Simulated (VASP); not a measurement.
# ErH4 (I4/mmm) in VASP: further runs

ErH4 is run at these levels: PBE; tasks: single point, relaxation of cell and atoms.

Everything below comes from runs of VASP 6.6.1. Logs are shortened: lines on timing, memory, paths and dates and some standing lists are left out, and cuts for length are marked.

**1. The cell of the first run**

It takes space group I4/mmm (No. 139, tetragonal). Conventional cell: a = 3.539 Å, b = 3.539 Å, c = 5.753 Å, α = 90.00°, β = 90.00°, γ = 90.00°. Er (site symmetry 4/mmm) has 18 H at 2.28 to 2.55 Å within 3.0 Å. Within 2.7 Å of H (site symmetry -4m2) lie 12 H at 2.01 to 2.61 Å and 4 Er at 2.28 Å. Within 1.3 Å of H (site symmetry 4mm) lie 1 H at 0.96 Å.

The cell was built from a structure type or drawn by symmetry, and may not be a known phase.

**2. Single point, PBE**

File INCAR:

```
SYSTEM = ErH4
PREC     = Accurate       ! precision mode
ENCUT    = 500            ! plane-wave cutoff, eV
EDIFF    = 1E-6           ! SCF threshold, eV
ISMEAR   = 0              ! smearing method
SIGMA    = 0.1            ! smearing width, eV
LREAL    = .FALSE.        ! projectors in reciprocal space
LASPH    = .TRUE.         ! aspherical terms in the spheres
NELM     = 200            ! most SCF steps
ALGO     = Normal         ! electronic algorithm
ISIF     = 2              ! what is computed and relaxed
LWAVE    = .FALSE.        ! write WAVECAR
LCHARG   = .FALSE.        ! write CHGCAR
GGA      = PE             ! functional
NBANDS   = 14             ! bands
GGA_COMPAT= .FALSE.      
LMAXMIX  = 6              ! l up to which the mixer works
```

File KPOINTS:

```
regular mesh
0
G
  6 6 6
  0 0 0
```

File POSCAR:

```
ErH4
1.0
   -1.7694257241      1.7694257241      2.8765265275
    1.7694257241     -1.7694257241      2.8765265275
    1.7694257241      1.7694257241     -2.8765265275
Er H
1 4
Direct
    0.0000000000      0.0000000000      0.0000000000
    0.7500000000      0.2500000000      0.5000000000
    0.2500000000      0.7500000000      0.5000000000
    0.4166060768      0.4166060768      0.0000000000
    0.5833939232      0.5833939232      0.0000000000
```

Potentials or basis: VASP PAW PBE potentials, release 64 (Er_3, H), 4f in core.

On the command line:

```sh
cat potpaw_PBE.64/Er_3/POTCAR potpaw_PBE.64/H/POTCAR > POTCAR
mpirun -np 1 vasp_std > vasp.out
```

OUTCAR:

```text
SYSTEM = ErH4
   PREC = Accurate
   ENCUT = 500
   EDIFF = 1E-6
   ISMEAR = 0
   LREAL = .FALSE.
   LASPH = .TRUE.
   NELM = 200
   ISIF = 2
   GGA = PE

 ion  position               nearest neighbor table
   1  0.000  0.000  0.000-   2 2.28   3 2.28   2 2.28   3 2.28   2 2.28   3 2.28   2 2.28   3 2.28

   2  0.750  0.250  0.500-   1 2.28   1 2.28   1 2.28   1 2.28
   3  0.250  0.750  0.500-   1 2.28   1 2.28   1 2.28   1 2.28
   4  0.417  0.417  0.000-
   5  0.583  0.583  0.000-

  LATTYP: Found a body centered tetragonal cell.
 ALAT       =     3.5388514482
 C/A-ratio  =     1.6256836827

  Lattice vectors:

 A1 = (  -1.7694257241,   1.7694257241,   2.8765265275)
 A2 = (   1.7694257241,  -1.7694257241,   2.8765265275)
 A3 = (   1.7694257241,   1.7694257241,  -2.8765265275)

Analysis of symmetry for initial positions (statically):
=====================================================================
 Subroutine PRICEL returns:
 Original cell was already a primitive cell.

 Routine SETGRP: Setting up the symmetry group for a
 body centered tetragonal supercell.

 Subroutine GETGRP returns: Found 16 space group operations
 (whereof 16 operations were pure point group operations)
 out of a pool of 16 trial point group operations.

The static configuration has the point symmetry D_4h.

Analysis of symmetry for dynamics (positions and initial velocities):
=====================================================================
 Subroutine PRICEL returns:
 Original cell was already a primitive cell.

 Routine SETGRP: Setting up the symmetry group for a
 body centered tetragonal supercell.

 Subroutine GETGRP returns: Found 16 space group operations
 (whereof 16 operations were pure point group operations)
 out of a pool of 16 trial point group operations.

The dynamic configuration has the point symmetry D_4h.

 Subroutine INISYM returns: Found 16 space group operations
 (whereof 16 operations are pure point group operations),
 and found     1 'primitive' translations

----------------------------------------------------------------------------------------

                                     Primitive cell

  volume of cell :      36.0241

  direct lattice vectors                    reciprocal lattice vectors
    -1.769425724  1.769425724  2.876526527     0.000000000  0.282577558  0.173820751
     1.769425724 -1.769425724  2.876526527     0.282577558  0.000000000  0.173820751
     1.769425724  1.769425724 -2.876526527     0.282577558  0.282577558  0.000000000

  length of vectors
     3.812628968  3.812628968  3.812628968     0.331758541  0.331758541  0.399625015

  position of ions in fractional coordinates (direct lattice)
     0.000000000  0.000000000  0.000000000
     0.750000000  0.250000000  0.500000000
     0.250000000  0.750000000  0.500000000
     0.416606077  0.416606077  0.000000000
     0.583393923  0.583393923  0.000000000

  ion indices of the primitive-cell ions
   primitive index   ion index
                 1           1
                 2           2
                 3           3
                 4           4
                 5           5

----------------------------------------------------------------------------------------

 KPOINTS: regular mesh

Automatic generation of k-mesh.
 Grid dimensions read from file:
 generate k-points for:    6    6    6

 Generating k-lattice:

  Cartesian coordinates                     Fractional coordinates (reciprocal lattice)
     0.000000000  0.047096260  0.028970125     0.166666667  0.000000000 -0.000000000
     0.047096260  0.000000000  0.028970125     0.000000000  0.166666667 -0.000000000
     0.047096260  0.047096260  0.000000000     0.000000000  0.000000000  0.166666667

  Length of vectors
     0.055293090  0.055293090  0.066604169

  Shift w.r.t. Gamma in fractional coordinates (k-lattice)
     0.000000000  0.000000000  0.000000000

 Subroutine IBZKPT returns following result:
 ===========================================

 Found     30 irreducible k-points:

 Following reciprocal coordinates:
            Coordinates               Weight
  0.000000  0.000000  0.000000      1.000000
  0.166667  0.000000 -0.000000      8.000000
  0.333333 -0.000000  0.000000      8.000000
  0.500000  0.000000 -0.000000      4.000000
  0.166667  0.166667  0.000000      8.000000
  0.333333  0.166667  0.000000     16.000000
[... 16 lines left out ...]
 -0.333333 -0.333333  0.166667      8.000000
 -0.166667 -0.333333  0.166667      8.000000
 [... further k-points ...]
   k-points           NKPTS =     30   k-points in BZ     NKDIM =     30   number of bands    NBANDS=     14
   number of dos      NEDOS =    301   number of ions     NIONS =      5
   total plane-waves  NPLWV =  21952
   dimension x,y,z NGX =    28 NGY =   28 NGZ =   28
   dimension x,y,z NGXF=    56 NGYF=   56 NGZF=   56
   ions per type =               1   4
   NGX,Y,Z   is equivalent  to a cutoff of  12.21, 12.21, 12.21 a.u.
   NGXF,Y,Z  is equivalent  to a cutoff of  24.42, 24.42, 24.42 a.u.
 SYSTEM =  ErH4
   PREC   = accura    normal or accurate (medium, high low for compatibility)
   ISTART =      0    job   : 0-new  1-cont  2-samecut
   ICHARG =      2    charge: 1-file 2-atom 10-const
   ISPIN  =      1    spin polarized calculation?
   LNONCOLLINEAR =      F non collinear calculations
   LSORBIT =      F    spin-orbit coupling
   LASPH  =      T    aspherical Exc in radial PAW
   ENCUT  =  500.0 eV  36.75 Ry    6.06 a.u.   6.95  6.95  6.95*2*pi/ulx,y,z
   NELM   =    200;   NELMIN=  2; NELMDL= -5     # of ELM steps
   EDIFF  = 0.1E-05   stopping-criterion for ELM
   LREAL  =      F    real-space projection
   EDIFFG = 0.1E-04   stopping-criterion for IOM
   NSW    =      0    number of steps for IOM
   IBRION =     -1    ionic relax: 0-MD 1-quasi-New 2-CG
   NFREE  =      0    steps in history (QN), initial steepest desc. (CG)
   ISIF   =      2    stress and relaxation
   ISYM   =      2    0-nonsym 1-usesym 2-fastsym
   POTIM  = 0.5000    time-step for ionic-motion
   TEBEG  =    0.0;   TEEND  =   0.0 temperature during run
   PSTRESS=    0.0 pullay stress
   NELECT =      13.0000    total number of electrons
   NUPDOWN=      -1.0000    fix difference up-down
   EMIN   =  10.00;   EMAX   =-10.00  energy-range for DOS
   EFERMI =   0.00;   METHOD = LEGACY
   ISMEAR =     0;   SIGMA  =   0.10  broadening in eV -4-tet -1-fermi 0-gaus
   EFERMI_NEDOS =   21; number of points for ismear=-14 and -15
   IALGO  =     38    algorithm
   IMIX   =      4    mixing-type and parameters
     AMIX     =   0.40;   BMIX     =  1.00
     AMIX_MAG =   1.60;   BMIX_MAG =  1.00
  volume/ion in A,a.u.               =       7.20        48.62
  Fermi-wavevector in a.u.,A,eV,Ry     =   1.165534  2.202540 18.483098  1.358469
  Thomas-Fermi vector in A             =   2.302059
   LORBIT       =      0    0 simple, 1 ext, 2 COOP (PROOUT), +10 PAW based schemes
   GGA     = PE    functional components
   LHFCALC =     F    Hartree Fock is set to
   AEXX    =    0.0000 exact exchange contribution
   IVDW    =     0    specifies the selected vdW correction
   LEPSILON=     F    determine dielectric tensor
   LRPA    =     F    only Hartree local field effects (RPA)
 non-spin polarized calculation
 Gauss-broadening in eV      SIGMA  =   0.10
  energy-cutoff  :      500.00
  volume of cell :       36.02
 maximum number of plane-waves:       934
   NGX = 13   NGY = 13   NGZ = 13

 number of electron      13.0000001 magnetization

 Free energy of the ion-electron system (eV)
  ---------------------------------------------------
  ext. energy  EPLUGINS =         0.00000000
  ---------------------------------------------------
  free energy    TOTEN  =       -18.61976359 eV

  energy without entropy =      -18.61185578  energy(sigma->0) =      -18.61580969

 E-fermi :   4.5071     XC(G=0): -10.8026

 val. band max:        4.5006830676   @ k =   0.5000   0.3333   0.0000
 cond. band min:       4.5106938117   @ k =   0.3333   0.3333   0.0000
 fundamental gap:      0.0100107441
 Fermi energy:         4.5071448187

 k-point     1 :       0.0000    0.0000    0.0000
  band No.  band energies     occupation
      1     -20.7462      2.00000
      2     -20.7462      2.00000
      3     -20.6440      2.00000
      4      -7.6125      2.00000
      5       2.0303      2.00000
      6       2.6826      2.00000
      7       4.2852      1.99830
      8       5.2480      0.00000
      9       5.2480      0.00000
     10       6.7204      0.00000
     11       6.8213      0.00000
     12       8.1012      0.00000
     13      13.3096      0.00000
     14      13.3096      0.00000

 k-point     2 :       0.1667    0.0000   -0.0000
  band No.  band energies     occupation
      1     -20.8638      2.00000
      2     -20.7497      2.00000
      3     -20.6748      2.00000
      4      -7.0661      2.00000
      5       0.7731      2.00000
      6       1.6999      2.00000
      7       4.4230      1.76570
      8       5.5337      0.00000
      9       6.1078      0.00000
     10       6.9121      0.00000
     11       7.3692      0.00000
     12       9.1726      0.00000
     13      14.1823      0.00000
     14      15.0181      0.00000

 k-point     3 :       0.3333   -0.0000    0.0000
  band No.  band energies     occupation
      1     -21.1010      2.00000
      2     -20.7567      2.00000
      3     -20.7206      2.00000
      4      -5.7094      2.00000
      5      -1.5111      2.00000
      6       1.4948      2.00000
      7       3.6219      2.00000
      8       5.3826      0.00000
      9       7.4638      0.00000
     10       7.5951      0.00000
     11       9.6903      0.00000
     12      10.6697      0.00000
     13      13.4629      0.00000
     14      15.5888      0.00000

 k-point     4 :       0.5000    0.0000   -0.0000
  band No.  band energies     occupation
      1     -21.2149      2.00000
      2     -20.7601      2.00000
      3     -20.7418      2.00000
      4      -4.5224      2.00000
      5      -2.9285      2.00000
      6       1.6639      2.00000
      7       3.2129      2.00000
      8       5.0554      0.00000
      9       8.1256      0.00000
     10       8.4458      0.00000
     11       9.9546      0.00000
     12      12.2591      0.00000
     13      13.1378      0.00000
     14      14.1589      0.00000

 k-point     5 :       0.1667    0.1667    0.0000
  band No.  band energies     occupation
      1     -20.9233      2.00000
      2     -20.8392      2.00000
      3     -20.7083      2.00000
      4      -6.3298      2.00000
      5      -0.0608      2.00000
      6       0.3109      2.00000
      7       4.9322      0.00000
      8       5.4737      0.00000
      9       6.2909      0.00000
     10       8.2437      0.00000
     11       8.9855      0.00000
[... 276 lines left out ...]
 k-point    22 :      -0.1667    0.5000    0.1667
  band No.  band energies     occupation
      1     -21.1300      2.00000
      2     -20.8135      2.00000
      3     -20.7789      2.00000
      4      -4.7784      2.00000
      5      -2.3412      2.00000
      6       0.2083      2.00000
      7       5.4337      0.00000
      8       5.5538      0.00000
      9       8.1421      0.00000
     10       8.4225      0.00000
     11       8.6108      0.00000
     12      12.1401      0.00000
     13      12.6573      0.00000
     14      13.8911      0.00000

 k-point    23 :      -0.3333   -0.3333    0.1667
  band No.  band energies     occupation
      1     -20.9797      2.00000
      2     -20.8968      2.00000
      3     -20.8114      2.00000
      4      -5.2315      2.00000
      5      -1.6112      2.00000
      6      -0.3437      2.00000
      7       5.3728      0.00000
      8       7.0192      0.00000
      9       7.6973      0.00000
     10       8.6922      0.00000
     11       9.4737      0.00000
     12      10.9626      0.00000
     13      12.2225      0.00000
     14      12.8680      0.00000

 k-point    24 :      -0.1667   -0.3333    0.1667
  band No.  band energies     occupation
      1     -20.9471      2.00000
      2     -20.7831      2.00000
      3     -20.7819      2.00000
      4      -6.0639      2.00000
      5      -0.9658      2.00000
      6       0.3084      2.00000
      7       5.9760      0.00000
      8       6.0084      0.00000
      9       6.4552      0.00000
     10       8.2729      0.00000
     11       9.4499      0.00000
     12      10.6225      0.00000
     13      13.0161      0.00000
     14      14.0773      0.00000

 [... further k-points ...]

------------------------ aborting loop because EDIFF is reached ----------------------------------------

  FORCE on cell =-STRESS in cart. coord.  units (eV):
  Direction    XX          YY          ZZ          XY          YZ          ZX
  --------------------------------------------------------------------------------------
  -------------------------------------------------------------------------------------
  Total       -0.0080531     -0.0080531      0.1092218      0.0000000      0.0000000      0.0000000
  in kB       -0.3581644     -0.3581644      4.8576581      0.0000000      0.0000000      0.0000000
  external PRESSURE =       1.3804431 kB  Pullay stress =       0.0000000 kB

 VOLUME and BASIS-vectors are now :
 -----------------------------------------------------------------------------
  energy-cutoff  :      500.00
  volume of cell :       36.02
      direct lattice vectors                 reciprocal lattice vectors
    -1.769425724  1.769425724  2.876526527     0.000000000  0.282577558  0.173820751
     1.769425724 -1.769425724  2.876526527     0.282577558  0.000000000  0.173820751
     1.769425724  1.769425724 -2.876526527     0.282577558  0.282577558  0.000000000

 POSITION                                       TOTAL-FORCE (eV/Angst)
 -----------------------------------------------------------------------------------
      0.00000      0.00000      0.00000         0.000000      0.000000      0.000000
     -0.00000      1.76943      1.43826         0.000000      0.000000     -0.000000
      1.76943     -0.00000      1.43826         0.000000      0.000000      0.000000
      0.00000      0.00000      2.39676         0.000000      0.000000     -0.010660
      0.00000      0.00000      3.35630        -0.000000     -0.000000      0.010660
 -----------------------------------------------------------------------------------
    total drift:                               -0.000000      0.000000      0.000000

  FREE ENERGIE OF THE ION-ELECTRON SYSTEM (eV)
  ---------------------------------------------------
  free  energy   TOTEN  =       -18.6197635862 eV

  energy  without entropy=      -18.6118557842  energy(sigma->0) =      -18.61580969
```

Run time: 19 s. Hardware: 1 thread of Intel Xeon 6975P-C (Granite Rapids), shared host; peak memory 0.16 GiB.

Results:

* Free energy: -18.6198 eV
* Pressure: 0.1 GPa
* Largest force: 0.011 eV/Å
* Band gap on the k mesh: zero (an odd number of electrons rules out a gap without spin polarisation)

Forces in eV/Å, atoms in the order of the input:
```
Er   0.000  0.000  0.000
H    0.000  0.000  0.000
H    0.000  0.000  0.000
H    0.000  0.000 -0.011
H    0.000  0.000  0.011
```

Caveat: spin-orbit coupling is left out, which moves the levels of the heavy elements; the 4f electrons are frozen in the core, so they carry no moment and show no levels.

(Continued in part 2 of 2.)
